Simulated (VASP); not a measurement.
Method: rev-vdW-DF2, VASP's PBE PAW potentials (set 64) (plane waves; VASP 6.6.1).

VASP ran on this input.

File KPOINTS:
```
k-points along high-symmetry lines
10
Line-mode
Reciprocal
  0.000000   0.000000   0.000000 ! GAMMA
 -0.000000   0.500000   0.000000 ! M

 -0.000000   0.500000   0.000000 ! M
 -0.333333   0.666667   0.000000 ! K

 -0.333333   0.666667   0.000000 ! K
  0.000000   0.000000   0.000000 ! GAMMA

  0.000000   0.000000   0.000000 ! GAMMA
  0.000000   0.000000   0.500000 ! A

  0.000000   0.000000   0.500000 ! A
 -0.000000   0.500000   0.500000 ! L

 -0.000000   0.500000   0.500000 ! L
 -0.333333   0.666667   0.500000 ! H

 -0.333333   0.666667   0.500000 ! H
  0.000000   0.000000   0.500000 ! A

 -0.000000   0.500000   0.500000 ! L
 -0.000000   0.500000   0.000000 ! M

 -0.333333   0.666667   0.500000 ! H
 -0.333333   0.666667   0.000000 ! K
```

**INCAR**
```
AGGAC  =  0.0
ALGO  =  Normal
EDIFF  =  1E-7
ENCUT  =  520
GGA  =  MK
ICHARG  =  11
ISMEAR  =  0
LASPH  =  .TRUE.
LCHARG  =  .FALSE.
LMAXMIX  =  6
LORBIT  =  11
LREAL  =  .FALSE.
LUSE_VDW  =  .TRUE.
LWAVE  =  .FALSE.
NELM  =  100
PARAM1  =  0.1234568
PARAM2  =  0.7114
PREC  =  Accurate
SIGMA  =  0.05
SYSTEM  =  Ho
ZAB_VDW  =  -1.8867
```

POSCAR:
```
Ho
1
    1.7822663399    -3.0869759070     0.0000000000
    1.7822663399     3.0869759070     0.0000000000
    0.0000000000     0.0000000000     5.4766714123
Ho
2
Direct
  0.3333330000   0.6666670000   0.2500000000
  0.6666670000   0.3333330000   0.7500000000
```

POTCAR, in this order: Ho_3 (PBE.64 set). Program: vasp_std. Read from the step before: CHGCAR.

The run wrote:

### OUTCAR
```
 ion  position               nearest neighbor table
   1  0.333  0.667  0.250-   2 3.43   2 3.43   2 3.43   2 3.43   2 3.43   2 3.43
   2  0.667  0.333  0.750-   1 3.43   1 3.43   1 3.43   1 3.43   1 3.43   1 3.43
  LATTYP: Found a hexagonal cell.
 ALAT       =     3.5645327263
 C/A-ratio  =     1.5364345997
 Subroutine PRICEL returns:
 Original cell was already a primitive cell.
 Subroutine GETGRP returns: Found 24 space group operations
The static configuration has the point symmetry D_3d.
 The point group associated with its full space group is D_6h.
The dynamic configuration has the point symmetry D_3d.
 Subroutine INISYM returns: Found 24 space group operations
   k-points           NKPTS =     90   k-points in BZ     NKDIM =     90   number of bands    NBANDS=     13
   number of dos      NEDOS =    301   number of ions     NIONS =      2
   total plane-waves  NPLWV =  32928
   dimension x,y,z NGX =    28 NGY =   28 NGZ =   42
   dimension x,y,z NGXF=    56 NGYF=   56 NGZF=   84
   ions per type =               2
   PREC   = accura    normal or accurate (medium, high low for compatibility)
   ISTART =      0    job   : 0-new  1-cont  2-samecut
   ICHARG =     11    charge: 1-file 2-atom 10-const
   ISPIN  =      1    spin polarized calculation?
   LNONCOLLINEAR =      F non collinear calculations
   LSORBIT =      F    spin-orbit coupling
...
```

OSZICAR:
```
       N       E                     dE             d eps       ncg     rms          rms(c)
DAV:   1     0.940532552787E+02    0.94053E+02   -0.82647E+03  2652   0.129E+03
DAV:   2     0.508693452422E+00   -0.93545E+02   -0.91755E+02  3362   0.547E+02
DAV:   3    -0.464580138526E+01   -0.51545E+01   -0.48797E+01  3864   0.977E+01
DAV:   4    -0.485915083477E+01   -0.21335E+00   -0.20091E+00  3987   0.125E+01
DAV:   5    -0.486403516684E+01   -0.48843E-02   -0.48396E-02  3919   0.218E+00
DAV:   6    -0.486417869100E+01   -0.14352E-03   -0.14324E-03  4012   0.311E-01
DAV:   7    -0.486418383877E+01   -0.51478E-05   -0.51459E-05  3939   0.538E-02
DAV:   8    -0.486418405414E+01   -0.21537E-06   -0.21520E-06  3497   0.864E-03
DAV:   9    -0.486418406590E+01   -0.11766E-07   -0.11567E-07  2564   0.229E-03
   1 F= -.48641841E+01 E0= -.48614764E+01  d E =-.541528E-02
```

File OUTCAR:
```
 val. band max:        3.1191573261   @ k =   0.0000   0.3889   0.0000

 cond. band min:       3.1479199054   @ k =   0.0000   0.5000   0.5000



 k-point     1 :       0.0000    0.0000    0.0000
  band No.  band energies     occupation
      1     -21.2420      2.00000
      2     -20.6406      2.00000
      3     -20.6406      2.00000
      4     -20.5138      2.00000
      5     -20.5138      2.00000
      6     -20.4491      2.00000
      7      -2.2980      2.00000
      8       0.8170      2.00000
      9       4.5113      0.00000
     10       4.9048      0.00000
     11       4.9050      0.00000
     12       5.4920      0.00000
     13       5.6878      0.00000

 k-point     2 :       0.0000    0.0556    0.0000
  band No.  band energies     occupation
      1     -21.2350      2.00000
      2     -20.6541      2.00000
      3     -20.6455      2.00000
      4     -20.5283      2.00000
      5     -20.5153      2.00000
      6     -20.4528      2.00000
      7      -2.2219      2.00000
      8       0.8901      2.00000
      9       4.4088      0.00000
     10       4.6962      0.00000
     11       4.9765      0.00000
     12       5.5981      0.00000
     13       5.7548      0.00000

 k-point     3 :       0.0000    0.1111    0.0000
  band No.  band energies     occupation
      1     -21.2143      2.00000
      2     -20.6929      2.00000
      3     -20.6592      2.00000
      4     -20.5696      2.00000
      5     -20.5198      2.00000
      6     -20.4638      2.00000
      7      -1.9984      2.00000
      8       1.0998      2.00000
      9       4.1268      0.00000
     10       4.3018      0.00000
     11       5.1920      0.00000
     12       5.3549      0.00000
     13       5.7534      0.00000

 k-point     4 :       0.0000    0.1667    0.0000
  band No.  band energies     occupation
      1     -21.1812      2.00000
      2     -20.7526      2.00000
      3     -20.6797      2.00000
      4     -20.6314      2.00000
...
```

The 4f electrons are frozen in the core of the lanthanide potential, so 4f levels and their magnetism are missing. Ho is a metal: band 10 crosses the Fermi level, so the band maximum and minimum printed in OUTCAR don't mark a gap. The density is held fixed in this step, so its total energy and stress have no physical meaning.

The compound is Ho in the hcp structure. It was relaxed first.
